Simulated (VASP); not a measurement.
# Cs3Bi (P1) in VASP: settings compared, part 2 of 2

VASP 6.6.1. The steps go on from the part before.

**3. Single point, PBEsol**

This run uses another cell than the first one, of 51.15 Å³/atom.

Input file INCAR:

```
SYSTEM = Cs3Bi
  PREC = Accurate
  ENCUT = 520
  EDIFF = 1E-6
  ISMEAR = -1
  SIGMA = 0.069
  LREAL = .FALSE.
  LASPH = .TRUE.
  NELM = 80
  ALGO = Normal
  ISIF = 2
  LWAVE = .FALSE.
  LCHARG = .FALSE.
  GGA = PS
  NBANDS = 29
```

Input file KPOINTS:

```
Automatic mesh
0
G
  2 2 2
  0 0 0
```

Input file POSCAR:

```
Cs3Bi
1.0
    0.0000000000      4.6768260000      4.6768260000
    4.6768260000      0.0000000000      4.6768260000
    4.6768260000      4.6768260000      0.0000000000
Cs Bi
3 1
Direct
    0.2285726473      0.2714324843      0.2580407097
    0.7381218587      0.7432770644      0.7552195656
    0.5044040552      0.5045778911      0.4923713219
    0.0134623354     -0.0017680795     -0.0024696236
```

Potentials or basis: VASP PAW PBE potentials, release 64 (Cs_sv, Bi_d).

Run with:

```bash
$ cat potpaw_PBE.64/Cs_sv/POTCAR potpaw_PBE.64/Bi_d/POTCAR > POTCAR
$ mpirun -np 1 vasp_std > vasp.out
```

OUTCAR:

```text
SYSTEM = Cs3Bi
   PREC = Accurate
   ENCUT = 520
   EDIFF = 1E-6
   ISMEAR = -1
   LREAL = .FALSE.
   LASPH = .TRUE.
   NELM = 80
   ISIF = 2
   GGA = PS

 ion  position               nearest neighbor table
   1  0.229  0.271  0.258-
   2  0.738  0.743  0.755-
   3  0.504  0.505  0.492-
   4  0.013  0.998  0.998-

  LATTYP: Found a face centered cubic cell.
 ALAT       =     9.3536520000
[... 432 lines left out ...]

  FORCE on cell =-STRESS in cart. coord.  units (eV):
  Direction    XX          YY          ZZ          XY          YZ          ZX
  --------------------------------------------------------------------------------------
  -------------------------------------------------------------------------------------
  Total       -0.2153189     -0.1956271     -0.2148490      0.0128495      0.1160476     -0.0460277
  in kB       -1.6862002     -1.5319899     -1.6825199      0.1006263      0.9087891     -0.3604514
  external PRESSURE =      -1.6335700 kB  Pullay stress =       0.0000000 kB

 VOLUME and BASIS-vectors are now :
 -----------------------------------------------------------------------------
  energy-cutoff  :      520.00
  volume of cell :      204.59
      direct lattice vectors                 reciprocal lattice vectors
     0.000000000  4.676826000  4.676826000    -0.106910114  0.106910114  0.106910114
     4.676826000  0.000000000  4.676826000     0.106910114 -0.106910114  0.106910114
     4.676826000  4.676826000  0.000000000     0.106910114  0.106910114 -0.106910114

 POSITION                                       TOTAL-FORCE (eV/Angst)
 -----------------------------------------------------------------------------------
      2.47625      2.27581      2.33844        -0.156921      0.070135     -0.001733
      7.00821      6.98410      6.92824         0.018931      0.030956      0.132114
      4.66256      4.66174      4.71883         0.066121     -0.062015     -0.080783
      9.33383      4.72824      4.73152         0.071869     -0.039076     -0.049597
 -----------------------------------------------------------------------------------
    total drift:                                0.000276     -0.000143     -0.000175

  FREE ENERGIE OF THE ION-ELECTRON SYSTEM (eV)
  ---------------------------------------------------
  free  energy   TOTEN  =        -8.3416590572 eV

  energy  without entropy=       -8.3041335402  energy(sigma->0) =       -8.32289630
```

OSZICAR:

```text
N       E                     dE             d eps       ncg     rms          rms(c)
DAV:   1     0.372746275108E+03    0.37275E+03   -0.17758E+04   464   0.125E+03
DAV:   2     0.306206339031E+02   -0.34213E+03   -0.33174E+03   569   0.290E+02
DAV:   3    -0.841648618040E+01   -0.39037E+02   -0.38862E+02   544   0.110E+02
DAV:   4    -0.962187750973E+01   -0.12054E+01   -0.12035E+01   624   0.244E+01
DAV:   5    -0.965303649991E+01   -0.31159E-01   -0.31155E-01   639   0.349E+00    0.313E+00
DAV:   6    -0.853161180960E+01    0.11214E+01   -0.17317E+00   549   0.461E+00    0.140E+00
DAV:   7    -0.834328232870E+01    0.18833E+00   -0.10846E+00   559   0.374E+00    0.769E-01
DAV:   8    -0.835712322031E+01   -0.13841E-01   -0.22572E-01   494   0.218E+00    0.381E-01
DAV:   9    -0.834216002131E+01    0.14963E-01   -0.71488E-02   519   0.985E-01    0.153E-01
DAV:  10    -0.834246724822E+01   -0.30723E-03   -0.11718E-02   577   0.553E-01    0.994E-02
DAV:  11    -0.834161906878E+01    0.84818E-03   -0.20048E-03   542   0.143E-01    0.205E-02
DAV:  12    -0.834165934386E+01   -0.40275E-04   -0.44627E-04   537   0.750E-02    0.107E-02
DAV:  13    -0.834165939635E+01   -0.52495E-07   -0.16224E-05   651   0.193E-02    0.349E-03
DAV:  14    -0.834165905723E+01    0.33913E-06   -0.15056E-06   441   0.626E-03
   1 F= -.83416591E+01 E0= -.83228963E+01  d E =-.375255E-01
```

It took 49 s on 1 thread of Intel Xeon Platinum 8488C (Sapphire Rapids), shared host; peak memory 0.34 GiB.

What came out:

| Item | Value |
| --- | --- |
| Free energy | -8.3417 eV |
| Pressure | -0.2 GPa |
| Largest force | 0.172 eV/Å |

Forces in eV/Å, atoms in the order of the input:
```
Cs  -0.157  0.070 -0.002
Cs   0.019  0.031  0.132
Cs   0.066 -0.062 -0.081
Bi   0.072 -0.039 -0.050
```

Stress tensor (GPa, compression positive):
```
-0.17  0.01 -0.04
 0.01 -0.15  0.09
-0.04  0.09 -0.17
```

Caveat: the k points lie up to 0.58 Å⁻¹ apart; the atoms stand as in a frame of molecular dynamics; the PAW data sets were made with another functional, which shifts forces and pressure a little; spin-orbit coupling is left out, which moves the levels of the heavy elements.

**4. Single point, r2SCAN**

This run uses another cell than the first one, of 51.26 Å³/atom.

Input file POSCAR:

```
Cs3Bi
1.0
    0.0000000000      4.6802265268      4.6802265268
    4.6802265268      0.0000000000      4.6802265268
    4.6802265268      4.6802265268      0.0000000000
Cs Bi
3 1
Direct
    0.2718331031      0.2591638445      0.2144452826
    0.7568198846      0.7327073765      0.7795773301
    0.5095010864      0.4999363784      0.4789794868
   -0.0242648511      0.0052100042      0.0171698954
```

Input file INCAR.step1:

```
PREC = Accurate ; ENCUT = 520
ISMEAR = -1 ; SIGMA = 0.069
LREAL = F ; LASPH = T
NELM = 80 ; NBANDS = 29
GGA = PE ; ALGO = Normal
EDIFF = 1E-4 ; LWAVE = T
LCHARG = F
```

Input file INCAR.step2:

```
PREC = Accurate ; ENCUT = 520
EDIFF = 1E-6 ; ISMEAR = -1
SIGMA = 0.069 ; LREAL = F
LASPH = T ; NELM = 80
ALGO = Normal ; ISIF = 2
LWAVE = F ; LCHARG = F
METAGGA = R2SCAN ; LMIXTAU = T
NBANDS = 29 ; ISTART = 1
```

Input file KPOINTS:

```
Automatic mesh
0
Gamma
  2 2 2
```

Run with:

```bash
$ cat potpaw_PBE.64/Cs_sv/POTCAR potpaw_PBE.64/Bi_d/POTCAR > POTCAR
$ cp INCAR.step1 INCAR
$ mpirun -np 1 vasp_std > vasp.out
$ cp INCAR.step2 INCAR
$ mpirun -np 1 vasp_std > vasp.out
```

It took 3.7 min on 1 thread of Intel Xeon Platinum 8488C (Sapphire Rapids), shared host; peak memory 0.38 GiB.

It converged, with:

```yaml
Free_energy: -135.2689 eV
Pressure: 0.3 GPa
Largest_force: 0.328 eV/Å
Band_gap_on_the_k_mesh: 0.75 eV (least direct gap 1.10 eV)
```

Forces in eV/Å, atoms in the order of the input:
```
Cs   0.179  0.009 -0.216
Cs  -0.122 -0.281  0.118
Cs   0.013  0.100  0.009
Bi  -0.070  0.172  0.089
```

Stress tensor (GPa, compression positive):
```
 0.32  0.06 -0.15
 0.06  0.27 -0.05
-0.15 -0.05  0.29
```

Levels at points of the mesh, in eV from the valence-band top:
```tsv
k point	band 19	band 20	band 21	band 22	band 23	band 24
(0.00, 0.00, 0.00)	-0.42	-0.39	-0.35	0.75	1.39	1.40
(0.50, 0.00, 0.00)	-0.76	-0.50	-0.38	2.50	2.69	2.89
(0.00, 0.50, 0.00)	-0.77	-0.48	-0.36	2.53	2.72	2.92
(0.00, 0.00, 0.50)	-0.80	-0.51	-0.50	2.38	2.53	2.54
(0.50, 0.50, 0.50)	-0.77	-0.49	-0.36	2.50	2.71	2.94
(0.50, 0.50, 0.00)	-0.81	-0.02	0.00	1.41	1.67	2.62
(0.00, 0.50, 0.50)	-0.81	-0.01	0.00	1.40	1.66	2.64
(0.50, 0.00, 0.50)	-0.81	-0.03	0.00	1.43	1.68	2.62
```

Caveat: the k points lie up to 0.58 Å⁻¹ apart; the PAW data sets were made with another functional, which shifts forces and pressure a little; spin-orbit coupling is left out, which moves the levels of the heavy elements.

**5. Single point, r2SCAN**

This run uses another cell than the first one, of 51.26 Å³/atom.

Input file POSCAR:

```
Cs3Bi
1.0
    0.0000000000      4.6802265268      4.6802265268
    4.6802265268      0.0000000000      4.6802265268
    4.6802265268      4.6802265268      0.0000000000
Cs Bi
3 1
Direct
    0.2798257718      0.2632372585      0.2000294205
    0.7598046760      0.7261947644      0.7904288348
    0.5147375851      0.4994058485      0.4694972535
   -0.0345765315      0.0070988017      0.0254671434
```

Input file INCAR.step1:

```
PREC = Accurate
ENCUT = 520
ISMEAR = -1
SIGMA = 0.069
LREAL = False
LASPH = True
NELM = 60
NBANDS = 29
GGA = PE
ALGO = Normal
EDIFF = 1E-4
LWAVE = True
LCHARG = False
```

Input file INCAR.step2:

```
PREC = Accurate
ENCUT = 520
EDIFF = 1E-7
ISMEAR = -1
SIGMA = 0.069
LREAL = False
LASPH = True
NELM = 60
ALGO = Normal
ISIF = 2
LWAVE = False
LCHARG = False
METAGGA = R2SCAN
LMIXTAU = True
NBANDS = 29
ISTART = 1
```

KPOINTS is that of step 4.

Run with:

```bash
$ cat potpaw_PBE.64/Cs_sv/POTCAR potpaw_PBE.64/Bi_d/POTCAR > POTCAR
$ cp INCAR.step1 INCAR
$ mpirun -np 1 vasp_std > vasp.out
$ cp INCAR.step2 INCAR
$ mpirun -np 1 vasp_std > vasp.out
```

Wall time 4.4 min (1 thread of Intel Xeon Platinum 8488C (Sapphire Rapids), shared host); peak memory 0.38 GiB.

Results (log left out):

```
Free energy            : -135.2016 eV
Pressure               : 0.4 GPa
Largest force          : 0.484 eV/Å
Band gap on the k mesh : 0.77 eV (least direct gap 1.09 eV)
```

Forces on the atoms (eV/Å):
```
Cs   0.251 -0.029 -0.301
Cs  -0.191 -0.400  0.194
Cs   0.054  0.156 -0.024
Bi  -0.114  0.273  0.131
```

Stress tensor (GPa, compression positive):
```
 0.48  0.09 -0.28
 0.09  0.39 -0.07
-0.28 -0.07  0.43
```

Levels at points of the mesh, in eV from the valence-band top:
```
           k point  band 18  band 19  band 20  band 21  band 22  band 23  band 24  band 25
(0.00, 0.00, 0.00)    -9.07    -0.43    -0.37    -0.32     0.77     1.43     1.46     3.20
(0.50, 0.00, 0.00)    -8.76    -0.74    -0.51    -0.34     2.48     2.68     2.86     2.97
(0.00, 0.50, 0.00)    -8.75    -0.76    -0.48    -0.32     2.51     2.71     2.89     3.00
(0.00, 0.00, 0.50)    -8.90    -0.80    -0.52    -0.50     2.35     2.45     2.47     3.12
(0.50, 0.50, 0.50)    -8.76    -0.76    -0.48    -0.32     2.46     2.70     2.96     3.02
(0.50, 0.50, 0.00)    -8.76    -0.80    -0.03    -0.01     1.45     1.71     2.54     2.79
(0.00, 0.50, 0.50)    -8.75    -0.79    -0.02     0.00     1.43     1.69     2.55     2.74
(0.50, 0.00, 0.50)    -8.75    -0.80    -0.06     0.00     1.50     1.72     2.53     2.83
```

Caveat: the k points lie up to 0.58 Å⁻¹ apart; the PAW data sets were made with another functional, which shifts forces and pressure a little; spin-orbit coupling is left out, which moves the levels of the heavy elements.

**6. Summary**

```tsv
level	cell	gap on the mesh (eV)	pressure (GPa)	largest force (eV/Å)
PBEsol	a = 6.607 Å, angles 60.0°, 4 atoms, atomic positions A	-	-0.2	0.12
PBEsol	a = 6.614 Å, angles 60.0°, 4 atoms, atomic positions B	-	-0.2	0.17
r2SCAN	a = 6.619 Å, angles 60.0°, 4 atoms, atomic positions C	0.75	0.3	0.33
r2SCAN	a = 6.619 Å, angles 60.0°, 4 atoms, atomic positions D	0.77	0.4	0.48
```

Alike in all rows: task single point; potentials or basis VASP PAW PBE potentials, release 64 (Cs_sv, Bi_d); no spin polarisation; k mesh 2 × 2 × 2; cutoff (eV) 520; smearing fermi-dirac 0.069 eV.

Caveats: all runs use coarse meshes; the PAW data sets were made with another functional, which shifts forces and pressure a little; spin-orbit coupling is left out, which moves the levels of the heavy elements; the atoms stand as in a frame of molecular dynamics (at least some runs).

Absolute energies hang on the potentials; compare differences alone.
